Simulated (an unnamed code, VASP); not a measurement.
# Cross-check of Al5Ga3N8 (alloy, x = 0.375, one random ordering in a cell of 16 atoms (invented)) between VASP and the unnamed code, part 2 of 3

One calculation is typed for both programs; each brings its own data sets. How far apart do they land? The cell is generated by rule, not measured, and may not be a known phase. The cell is taken from a series of runs on this material, whose earlier steps may have relaxed, scaled, displaced or heated it; both programs get it as it stands.

VASP 6.6.1 and the unnamed code.

So far: Starting point; VASP: relaxation of cell and atoms, r2SCAN, pair 1.

**3. The unnamed code: relaxation of cell and atoms, r2SCAN, pair 1**

Level of this step: the unnamed code beside VASP: Kohn-Sham DFT, plane waves, r2SCAN (unnamed code).

The unnamed code runs on its PAW soft_1 files.

The same cell, functional, mesh and smearing now go to the unnamed code.

Contents of input.yaml:

```yaml
crystal:
  lattice:
    - [-3.1234245005, 3.1234245005, 4.4131817014]
    - [3.1234245005, -3.1234245005, 4.4131817014]
    - [3.1234245005, 3.1234245005, -4.4131817014]
  atoms:
    - { symbol: Al, position: [0.2500861799, 0.2500861799, 0.5001723599] }
    - { symbol: Al, position: [0.2500861799, 0.7499138201, 0.0] }
    - { symbol: Al, position: [0.25, 0.75, 0.5] }
    - { symbol: Ga, position: [0.2501152391, 0.2501152391, 0.0] }
    - { symbol: Ga, position: [0.7498847609, 0.7498847609, 0.0] }
    - { symbol: Ga, position: [0.75, 0.25, 0.5] }
    - { symbol: Al, position: [0.7499138201, 0.2500861799, 0.0] }
    - { symbol: Al, position: [0.7499138201, 0.7499138201, 0.4998276401] }
    - { symbol: "N", position: [0.3668269786, 0.6221611326, 0.744665846] }
    - { symbol: "N", position: [0.3696548664, 0.1195800529, 0.2500748135] }
    - { symbol: "N", position: [0.3778388674, 0.1225047134, 0.744665846] }
    - { symbol: "N", position: [0.3778388674, 0.6331730214, 0.255334154] }
    - { symbol: "N", position: [0.8804199471, 0.1304947607, 0.2500748135] }
    - { symbol: "N", position: [0.8804199471, 0.6303451336, 0.7499251865] }
    - { symbol: "N", position: [0.8774952866, 0.6221611326, 0.255334154] }
    - { symbol: "N", position: [0.8695052393, 0.1195800529, 0.7499251865] }
kpoints:
  mp_grid: { grid: [4, 4, 4] }
hamiltonian:
  xc: r2scan
  pseudopotentials: { kind: paw, paw: { folder: soft_1 } }
scf:
  occupations: { method: gaussian, width: 0.02 }
output:
  forces: true
  stress: true
  eigenvalues: true
  write_density: true
  write_potential: true
  elf: true
  volumetric_format: npy
basis:
  ecutwfc: 600.0
relax:
  adjacent_minimum: "off"
  f_tol: 0.005
  max_steps: 80
  cell: { stress_tol: 0.05 }
```

Started as:

```console
$ dft run input.yaml --threads 4 --pin off --max-ram 10240MiB --backend cpu --events-out ev --progress --plain --runs-dir out
```

Numbers of over 12 decimals in the logs are rounded to 6 here.

Output:

```text
Engine: dft, x86_64-unknown-linux-gnu
Pseudopotentials: kind: paw
Pseudopotential: Al, paw, valence charge 3, recommended cutoff 500 eV (meta_gga), soft_1/Al.paw
Pseudopotential: Ga, paw, valence charge 13, recommended cutoff 500 eV (meta_gga), soft_1/Ga.paw
Pseudopotential: N, paw, valence charge 5, recommended cutoff 500 eV (meta_gga), soft_1/N.paw
Functional definition: r2SCAN
  parameter k0 = 0.174
  parameter k1 = 0.065
  parameter a1 = 4.9479
  exchange = r2scan_x(k0 = k0, k1 = k1, a1 = a1)
  correlation = r2scan_c
Crystal: 16 atoms, lattice volume = 172.216 Å³
Basis set: ecut = 600 eV, 5769 PW (Γ), exchange–correlation on 200×200×200 points (64 copies of the dense FFT grid, shifted against one another)
Bands: 63, of which v1, the nominal top of the filled ones, is band 47 counted from 1 (46 counted from 0)
Symmetry: 8 space group operations
Space group: I-4m2 (ITA 119), of the structure as read, at distance tolerance 5.6e-5 Å
k-points: 13 of 64 (time reversal used)
Non-local potential: Al, projectors of the file, l = 0: 2, l = 1: 2, l = 2: 1
Non-local potential: Ga, projectors of the file, l = 0: 2, l = 1: 2, l = 2: 3, l = 3: 1
Non-local potential: N, projectors of the file, l = 0: 2, l = 1: 2, l = 2: 1
PAW form: soft (Blöchl's): semilocal exchange-correlation on the pseudo side does not see the compensation charge
PAW frozen core: Al, regenerated for the run's functional (the file was generated under x = pbe(κ = 0.804, μ = 0.219515), c = pbe(β = 0.066725))
PAW frozen core: Ga, regenerated for the run's functional (the file was generated under x = pbe(κ = 0.804, μ = 0.219515), c = pbe(β = 0.066725))
PAW frozen core: N, regenerated for the run's functional (the file was generated under x = pbe(κ = 0.804, μ = 0.219515), c = pbe(β = 0.066725))
PAW one-centre angular grid: Al, 302 points (default); XC on 160 Gauss nodes
PAW one-centre angular grid: Ga, 590 points (default); XC on 160 Gauss nodes
PAW one-centre angular grid: N, 302 points (default); XC on 160 Gauss nodes
Initial density: superposition of atomic densities (chi_scale 0.1, normalization cell, long waves kept (reshape's long-wave potential 0.09 eV rms))
Initial wavefunctions: pseudopotential atomic-orbital guess
Functional: x = r2scan, c = r2scan; τ floored in thin density (d = 2e-4 eV/Å³)
SCF iter   1: F=—  HF=-17177.649237 eV  |F-HF|=—  |Δ(HF+E_count)|=         —  Δρ=1.30e-1  dr2=2.91e1  dr2_τ=3.32e0  ethr=3.10e-3  ⟨swp⟩=6.5  Hψ=3246  notcnv=0  defer=34
preconditioner: auto → Resta (q_TF=auto, 2.466 Å⁻¹)  ε∞=3.5  [insulator: Δε(μ)=4.374 eV  Ē_g=17.273 eV  σ=0.020 eV  W_gap=1.00  n_scr=58 (ndim 8)  ℏωp=27.4 eV  f_vac=0.000  D(μ)=0.00/eV (n_scr^D=0)  ε∞_Penn≈3.5]
SCF iter   2: F=—  HF=-17170.855473 eV  |F-HF|=—  |Δ(HF+E_count)|=    6.79e0  Δρ=5.12e-2  dr2=2.86e0  dr2_τ=5.40e-1  ethr=3.10e-3  ⟨swp⟩=3.0  Hψ=1712  notcnv=0  defer=132
SCF iter   3: F=—  HF=-17171.298715 eV  |F-HF|=—  |Δ(HF+E_count)|=   4.43e-1  Δρ=2.18e-2  dr2=5.87e-1  dr2_τ=3.42e-2  ethr=3.04e-3  ⟨swp⟩=2.1  Hψ=806  notcnv=0  defer=132
SCF iter   4: F=—  HF=-17171.310426 eV  |F-HF|=—  |Δ(HF+E_count)|=   1.17e-2  Δρ=3.80e-3  dr2=1.18e-2  dr2_τ=1.06e-3  ethr=6.25e-4  ⟨swp⟩=3.0  Hψ=1374  notcnv=0  defer=132
SCF iter   5: F=—  HF=-17171.315752 eV  |F-HF|=—  |Δ(HF+E_count)|=   5.33e-3  Δρ=1.10e-3  dr2=2.13e-3  dr2_τ=1.30e-4  ethr=1.26e-5  ⟨swp⟩=2.0  Hψ=1333  notcnv=0  defer=132
SCF iter   6: F=—  HF=-17171.314901 eV  |F-HF|=—  |Δ(HF+E_count)|=   8.50e-4  Δρ=3.97e-4  dr2=3.08e-4  dr2_τ=1.15e-5  ethr=2.26e-6  ⟨swp⟩=2.0  Hψ=1356  notcnv=0  defer=132
SCF iter   7: F=—  HF=-17171.314854 eV  |F-HF|=—  |Δ(HF+E_count)|=   4.72e-5  Δρ=7.48e-5  dr2=6.04e-6  dr2_τ=3.44e-7  ethr=3.27e-7  ⟨swp⟩=2.0  Hψ=1288  notcnv=0  defer=132
SCF iter   8: F=—  HF=-17171.314807 eV  |F-HF|=—  |Δ(HF+E_count)|=   4.70e-5  Δρ=3.73e-5  dr2=2.30e-6  dr2_τ=3.01e-7  ethr=6.43e-9  ⟨swp⟩=2.0  Hψ=1418  notcnv=0  defer=132
SCF iter   9: F=—  HF=-17171.314807 eV  |F-HF|=—  |Δ(HF+E_count)|=   3.80e-7  Δρ=1.08e-5  dr2=2.18e-7  dr2_τ=2.87e-8  ethr=2.45e-9  ⟨swp⟩=2.0  Hψ=1298  notcnv=0  defer=132
SCF iter  10: F=-17171.314807 eV  HF=-17171.314807 eV  |F-HF|=7.70e-9  |Δ(HF+E_count)|=   2.14e-8  Δρ=2.57e-6  dr2=8.91e-9  dr2_τ=2.86e-10  ethr=1.06e-10  ⟨swp⟩=18.4  Hψ=6026  notcnv=0
SCF 1 converged in 10 iterations: F = -17171.314807 eV  dr2 = 8.91e-9
  greatest PAW one-centre occupation: 0.994 electrons in one spin orbital (limit 2), on the Ga atom at site 5 (counted from 0), in its partial waves of l = 2
relax step   1: F+E_penalty+E_count = -17171.31480662 eV  Δ(F+E_penalty+E_count) = +0.000e0 eV  max|allowed force component| = 3.158e-2 eV/Å  Δτ_max = 0.0000 Å  P = +0.192 GPa  Ω = 172.216 Å³  (10 SCF iters, dr2 threshold 1.00e-7 eV, accepted)
[...]
relax step   3: F+E_penalty+E_count = -17171.31506816 eV  Δ(F+E_penalty+E_count) = -2.583e-5 eV  max|allowed force component| = 4.342e-3 eV/Å  Δτ_max = 0.0005 Å  P = -0.002 GPa  Ω = 172.375 Å³  energy of the carried Pulay correction = -3.990e-5 eV  (5 SCF iters, dr2 threshold 2.28e-8 eV, accepted)
[...]
relax step   4: F+E_penalty+E_count = -17171.31510262 eV  Δ(F+E_penalty+E_count) = -3.446e-5 eV  max|allowed force component| = 4.373e-3 eV/Å  Δτ_max = 0.0000 Å  P = -0.002 GPa  Ω = 172.375 Å³  stress off target by 2.92e-3 GPa  SCF on the basis re-selected at this cell (its energy is not comparable with the rows above)  (4 SCF iters)
basis re-selected at this cell: Δ(F+E_penalty+E_count) = -3.446e-5 eV, ΔP = +0.000 GPa vs the last step (what re-selecting the basis moved, of the pressure what is left beyond the Pulay correction that the steps carried, after the strain that the cell walked since its last selection, with what the two solves' SCF thresholds leave and, on support functions, any second-order correction that the steps lacked; it is no m [...]
SCF converged after 4 iterations
Free energy (F): -17171.315103 eV
Harris-Foulkes:  -17171.315103 eV  (|F-HF|=7.28e-12)
Internal energy: -17171.315103 eV  (E = F + TS)
E sigma→0 (E₀):  -17171.315103 eV
Fermi energy:    9.663850 eV
--- Per-component energies (eV) ---
  E_band       = -20.785715
  E_kinetic    = 1509.767337
  E_local      = -6502.990754  (includes V_loc(G=0)·N_el)
  E_nonlocal   = 59.478979
  E_hartree    = 3674.385415
  E_xc         = -828.912006
  E_vxc        = -1009.324542  (∫ρ·V_xc dr)
  E_paw        = -9449.848903  (= ΣΔE_a)
  E_vpaw       = -1480.848935  (= ΣTr[D̂ρ^β])
  E_aug_tail   = 0.000124  (compensation charges beyond the density's cutoff)
  E_vtau       = 54.361291  (kinetic-family band-sum trace: ∫τ·v_τ [+ j·A + Jᵃ·Aᵃ] dr)
  E_ewald      = -5630.699041
  E_core_change = -2.496255  (= ΣΔE_core)
  E_smearing   = -0.000000  (= −TS)
  E_closure    = 0.000000  (closes the sum)
  Σ components = -17171.315103   (vs F -17171.315103, Δ=0.00e0)
--- Forces (eV/Å), atoms counted from 1 ---
  atom   1  Al     0.00162800     0.00162800     0.00000000
  atom   2  Al    -0.00162800     0.00162800    -0.00000000
  atom   3  Al    -0.00000000     0.00000000    -0.00000000
  atom   4  Ga     0.00000000     0.00000000    -0.00437302
  atom   5  Ga     0.00000000     0.00000000     0.00437302
  atom   6  Ga     0.00000000     0.00000000     0.00000000
  atom   7  Al     0.00162800    -0.00162800    -0.00000000
  atom   8  Al    -0.00162800    -0.00162800    -0.00000000
  atom   9  N      0.00000000    -0.00130957    -0.00216468
  atom  10  N      0.00000000    -0.00100555     0.00248259
  atom  11  N     -0.00130957     0.00000000     0.00216468
  atom  12  N      0.00130957     0.00000000     0.00216468
  atom  13  N     -0.00100555    -0.00000000    -0.00248259
  atom  14  N      0.00100555     0.00000000    -0.00248259
  atom  15  N      0.00000000     0.00130957    -0.00216468
  atom  16  N      0.00000000     0.00100555     0.00248259
  max |Σ_I F_I| component: 3.56e-17 eV/Å
--- Stress (GPa, compression-positive) ---
       -0.002917       0.000000       0.000000
        0.000000      -0.002917       0.000000
        0.000000      -0.000000       0.001194
  P = ⅓ Tr σ = -0.0015 GPa (-0.015 kbar)
--- Band table (eV; the first three rows and the last of 13) ---
  k-point 0: bands = [... 43 lower, 7.2933, 7.7010, 7.8333, 7.8333, 11.4944, 11.6958, 11.6958, 11.8188, ... 12 higher]
  k-point 1: bands = [... 43 lower, 7.1009, 7.2284, 7.3724, 7.4827, 12.4641, 12.8143, 12.9395, 12.9982, ... 12 higher]
  k-point 2: bands = [... 43 lower, 6.8843, 7.0302, 7.1919, 7.2012, 13.7964, 13.8262, 14.5141, 14.5176, ... 12 higher]
  k-point 12: bands = [... 43 lower, 6.8269, 6.9689, 7.2051, 7.2051, 13.8197, 13.9303, 14.5574, 14.5574, ... 12 higher]
--- Relaxed structure (3 steps of the walk, 3 accepted, 1 SCFs on fresh bases) ---
  F+E_penalty+E_count = -17171.31510262 eV   max|allowed force component| = 4.373e-3 eV/Å   (the final SCF, on the basis selected at the relaxed cell)
  cell:  # Å, volume = 172.3752 Å³
    - [-3.125479, 3.125479, 4.411453]
    - [3.125479, -3.125479, 4.411453]
    - [3.125479, 3.125479, -4.411453]
  atoms:
    - { symbol: Al, position: [0.250267, 0.250267, 0.500533] }
    - { symbol: Al, position: [0.250267, 0.749733, 0.0] }
    - { symbol: Al, position: [0.250000, 0.75, 0.5] }
    - { symbol: Ga, position: [0.250110, 0.250110, 0] }
    - { symbol: Ga, position: [0.749890, 0.749890, 0] }
    - { symbol: Ga, position: [0.75, 0.250000, 0.5] }
    - { symbol: Al, position: [0.749733, 0.250267, 0.0] }
    - { symbol: Al, position: [0.749733, 0.749733, 0.499467] }
    - { symbol: N, position: [0.366808, 0.622194, 0.744614] }
    - { symbol: N, position: [0.369657, 0.119544, 0.250113] }
    - { symbol: N, position: [0.377806, 0.122420, 0.744614] }
    - { symbol: N, position: [0.377806, 0.633192, 0.255386] }
    - { symbol: N, position: [0.880456, 0.130569, 0.250113] }
    - { symbol: N, position: [0.880456, 0.630343, 0.749887] }
    - { symbol: N, position: [0.877580, 0.622194, 0.255386] }
    - { symbol: N, position: [0.869431, 0.119544, 0.749887] }
```

Run time: 1.9 min. Hardware: 4 threads of Intel Xeon at 2.50GHz (Skylake/Cascade Lake), shared host; peak memory 1.2 GiB.

The column dr2 measures how far the density is from self-consistency, as an energy; F and HF (Harris–Foulkes) agree once it is small.

**4. Differences**

Known differences besides the potentials themselves: VASP keeps PBE cores, the unnamed code makes them for the functional; the cutoff is 600 eV in the unnamed code and 660 eV in VASP; the unnamed code adds a Pulay correction to the stress that steers its cell, VASP none. Total energies have different zeros and are not compared.

Compared:

| quantity | unnamed code | VASP | difference |
| --- | --- | --- | --- |
| volume (Å³) | 172.38 | 172.53 | -0.09 % |
| edge a after relaxation, in the typed setting (Å) | 6.245 | 6.247 | -0.04 % |

**5. VASP: relaxation of cell and atoms, r2SCAN, pair 2**

The relaxed volume is the usual yardstick between codes: in a stiff, nearly cubic crystal its relative difference is about their pressure difference at one cell divided by the bulk modulus.

Contents of INCAR:

```
SYSTEM = Al5Ga3N8
PREC = Accurate
ENCUT = 660
EDIFF = 1E-07
NELM = 120
ISMEAR = 0
SIGMA = 0.01
LREAL = .FALSE.
ALGO = Normal
METAGGA = R2SCAN
LASPH = .TRUE.
NBANDS = 63
LORBIT = 11
LWAVE = .FALSE.
LCHARG = .FALSE.
ISIF = 3
IBRION = 2
NSW = 80
EDIFFG = -0.005
GGA_COMPAT = .FALSE.
NELMIN = 4
EFERMI = MIDGAP
LMIXTAU = .TRUE.
KPAR = 4
```

Contents of POSCAR:

```
Al5Ga3N8
1.0
   -3.1254790000      3.1254790000      4.4114530000
    3.1254790000     -3.1254790000      4.4114530000
    3.1254790000      3.1254790000     -4.4114530000
Al Ga N
5 3 8
Direct
    0.2502666391      0.2502666391      0.5005332782
    0.2502666391      0.7497333609      0.0000000000
    0.2500000000      0.7500000000      0.5000000000
    0.7497333609      0.2502666391      0.0000000000
    0.7497333609      0.7497333609      0.4994667218
    0.2501098844      0.2501098844      0.0000000000
    0.7498901156      0.7498901156      0.0000000000
    0.7500000000      0.2500000000      0.5000000000
    0.3668080440      0.6221941784      0.7446138656
    0.3696572255      0.1195440029      0.2501132227
    0.3778058216      0.1224196872      0.7446138656
    0.3778058216      0.6331919560      0.2553861344
    0.8804559971      0.1305692198      0.2501132227
    0.8804559971      0.6303427745      0.7498867773
    0.8775803128      0.6221941784      0.2553861344
    0.8694307802      0.1195440029      0.7498867773
```

Contents of KPOINTS:

```
Automatic mesh
0
Gamma
4 4 4
0 0 0
```

The projector-augmented-wave data sets are Al, Ga_d and N (PBE family, release 64).

Started as:

```console
$ mpirun -np 4 vasp_std
```

Output:

```text
[banner, memory and clock lines left out]
running    4 mpi-ranks, on    1 nodes
[...]
[... a notice as in an earlier step ...]

 LDA part: xc-table for (None), standard interpolation
 POSCAR, INCAR and KPOINTS ok, starting setup
[...]
entering main loop
       N       E                     dE             d eps       ncg     rms          rms(c)
DAV:   1     0.115160306174E+04    0.11516E+04   -0.47919E+04  1914   0.251E+03
DAV:   2     0.979964353620E+02   -0.10536E+04   -0.96159E+03  1678   0.753E+02
DAV:   3    -0.174280225879E+03   -0.27228E+03   -0.25981E+03  1969   0.246E+02
DAV:   4    -0.197289843502E+03   -0.23010E+02   -0.22734E+02  2124   0.770E+01
[...]
DAV:  23    -0.161564544294E+03   -0.57767E-06   -0.89640E-07  1999   0.835E-03    0.258E-03
DAV:  24    -0.161564543733E+03    0.56140E-06   -0.12615E-07  1438   0.773E-03    0.251E-04
DAV:  25    -0.161564543709E+03    0.23956E-07   -0.97765E-08  1145   0.237E-03
   1 F= -.16156454E+03 E0= -.16156454E+03  d E =-.161565E+03
[... from here on, the cycles between the ionic steps are left out ...]
   2 F= -.16156541E+03 E0= -.16156541E+03  d E =-.867579E-03
   3 F= -.16156561E+03 E0= -.16156561E+03  d E =-.106567E-02
   4 F= -.16156561E+03 E0= -.16156561E+03  d E =-.106523E-02
   5 F= -.16156560E+03 E0= -.16156560E+03  d E =0.493503E-05
   6 F= -.16156563E+03 E0= -.16156563E+03  d E =-.249308E-04
[...]
reached required accuracy - stopping structural energy minimisation
```

From OUTCAR (step 5):

```text
  Total       -0.0264248     -0.0264248     -0.0327535      0.0000000     -0.0000000      0.0000000
  in kB       -0.2453384     -0.2453384     -0.3040973      0.0000000     -0.0000000      0.0000000
  external PRESSURE =      -0.2649247 kB  Pullay stress =       0.0000000 kB

 POSITION                                       TOTAL-FORCE (eV/Angst)
 -----------------------------------------------------------------------------------
      1.56491      1.56491     -0.00000         0.001412      0.001412      0.000000
      1.56163     -1.56163      4.41332        -0.001412      0.001412      0.000000
      3.12655      0.00000      2.20666         0.000000     -0.000000      0.000000
     -1.56163      1.56163      4.41332         0.001412     -0.001412      0.000000
      1.56163      1.56163      4.41332        -0.001412     -0.001412     -0.000000
      0.00000      0.00000      2.20745        -0.000000     -0.000000     -0.001317
      0.00000      0.00000      6.61920         0.000000      0.000000      0.001317
      0.00000      3.12655      2.20666        -0.000000      0.000000      0.000000
      3.12655      1.52731      1.07683         0.000000     -0.002028     -0.002047
      0.00000      1.56398      1.05191        -0.000000      0.000618     -0.001372
      1.52731      3.12655     -1.07683        -0.002028     -0.000000      0.002047
      1.59924     -0.00000      3.33649         0.002028     -0.000000      0.002047
     -1.56257      3.12655      3.36141         0.000618      0.000000      0.001372
      1.56257      3.12655      3.36141        -0.000618      0.000000      0.001372
     -0.00000      1.59924      5.49016         0.000000      0.002028     -0.002047
      0.00000      4.68912      1.05191         0.000000     -0.000618     -0.001372
 -----------------------------------------------------------------------------------
    total drift:                               -0.000000      0.000000      0.000000

  FREE ENERGIE OF THE ION-ELECTRON SYSTEM (eV)
  ---------------------------------------------------
  free  energy   TOTEN  =      -161.5656338685 eV

  energy  without entropy=     -161.5656338685  energy(sigma->0) =     -161.56563387

[... 2 parts as in an earlier step ...]

[... 2 further parts left out ...]
[key lines of the parts left out:]
E-fermi :   7.3192
```

**6. The unnamed code: relaxation of cell and atoms, r2SCAN, pair 2**

The same cell, functional and mesh now go to the unnamed code.

The cell is taken from a series of runs on this material, whose earlier steps may have relaxed, scaled, displaced or heated it; both programs get it as it stands.

Contents of input.yaml:

```yaml
crystal:
  lattice:
    - [-3.1254793766, 3.1254793766, 4.4114526772]
    - [3.1254793766, -3.1254793766, 4.4114526772]
    - [3.1254793766, 3.1254793766, -4.4114526772]
  atoms:
    - { symbol: Al, position: [0.2502666891, 0.2502666891, 0.5005333783] }
    - { symbol: Al, position: [0.2502666891, 0.7497333109, 0.0] }
    - { symbol: Al, position: [0.25, 0.75, 0.5] }
    - { symbol: Ga, position: [0.2501098594, 0.2501098594, 0.0] }
    - { symbol: Ga, position: [0.7498901406, 0.7498901406, 0.0] }
    - { symbol: Ga, position: [0.75, 0.25, 0.5] }
    - { symbol: Al, position: [0.7497333109, 0.2502666891, 0.0] }
    - { symbol: Al, position: [0.7497333109, 0.7497333109, 0.4994666217] }
    - { symbol: "N", position: [0.3668080158, 0.6221941792, 0.7446138365] }
    - { symbol: "N", position: [0.3696572863, 0.1195439944, 0.2501132919] }
    - { symbol: "N", position: [0.3778058208, 0.1224196573, 0.7446138365] }
    - { symbol: "N", position: [0.3778058208, 0.6331919842, 0.2553861635] }
    - { symbol: "N", position: [0.8804560056, 0.1305692974, 0.2501132919] }
    - { symbol: "N", position: [0.8804560056, 0.6303427137, 0.7498867081] }
    - { symbol: "N", position: [0.8775803427, 0.6221941792, 0.2553861635] }
    - { symbol: "N", position: [0.8694307026, 0.1195439944, 0.7498867081] }
kpoints:
  mp_grid: { grid: [4, 4, 4] }
hamiltonian:
  xc: r2scan
  pseudopotentials: { kind: paw, paw: { folder: soft_1 } }
scf:
  occupations: { method: fixed }
output:
  forces: true
  stress: true
  eigenvalues: true
basis:
  ecutwfc: 600.0
relax:
  adjacent_minimum: "off"
  f_tol: 0.001
  max_steps: 60
  cell: { stress_tol: 0.01 }
```

Started as:

```console
$ dft run input.yaml --threads 4 --pin off --max-ram 10240MiB --backend cpu --events-out ev --progress --plain --runs-dir out
```

Output:

```text
[...]
Crystal: 16 atoms, lattice volume = 172.375 Å³
Basis set: ecut = 600 eV, 5769 PW (Γ), exchange–correlation on 200×200×200 points (64 copies of the dense FFT grid, shifted against one another)
Bands: 63, of which v1, the nominal top of the filled ones, is band 47 counted from 1 (46 counted from 0)
Symmetry: 8 space group operations
[...]
- { symbol: N, position: [0.366794, 0.622187, 0.744607] }
    - { symbol: N, position: [0.369662, 0.119552, 0.250109] }
    - { symbol: N, position: [0.377813, 0.122420, 0.744607] }
    - { symbol: N, position: [0.377813, 0.633206, 0.255393] }
    - { symbol: N, position: [0.880448, 0.130557, 0.250109] }
    - { symbol: N, position: [0.880448, 0.630338, 0.749891] }
    - { symbol: N, position: [0.877580, 0.622187, 0.255393] }
    - { symbol: N, position: [0.869443, 0.119552, 0.749891] }
[key lines of the parts left out:]
SCF converged after 4 iterations
Free energy (F): -17171.315105 eV
Fermi energy:    7.833268 eV
P = ⅓ Tr σ = -0.0015 GPa (-0.015 kbar)
```

It took 90 s on 4 threads of Intel Xeon at 2.50GHz (Skylake/Cascade Lake), shared host; peak memory 1.2 GiB.

**7. Differences**

What differs besides the data sets and the points named for the pairs above, as far as they apply: fixed occupations in the unnamed code, narrow Gaussian smearing in VASP. Total energies have different zeros and are not compared.

The two programs side by side:

| quantity | unnamed code | VASP | difference |
| --- | --- | --- | --- |
| volume (Å³) | 172.38 | 172.57 | -0.11 % |
| edge a after relaxation, in the typed setting (Å) | 6.245 | 6.247 | -0.04 % |

(Continued in part 3 of 3.)

[Lines on the potential files, build, host, timing and source positions are cut from VASP's logs without a mark.]

[Logs are printed without paths, hosts, clocks, repeated set-up lines and the standing remarks that a program may print on its own settings, such as how far it seeks lower states.]

[Hosts, paths, dates, database ids (printed as entryN), source tags and the programs' standing remarks are cut or masked in the printed files.]

[VASP runs that did not converge can be left out without a line of their own.]
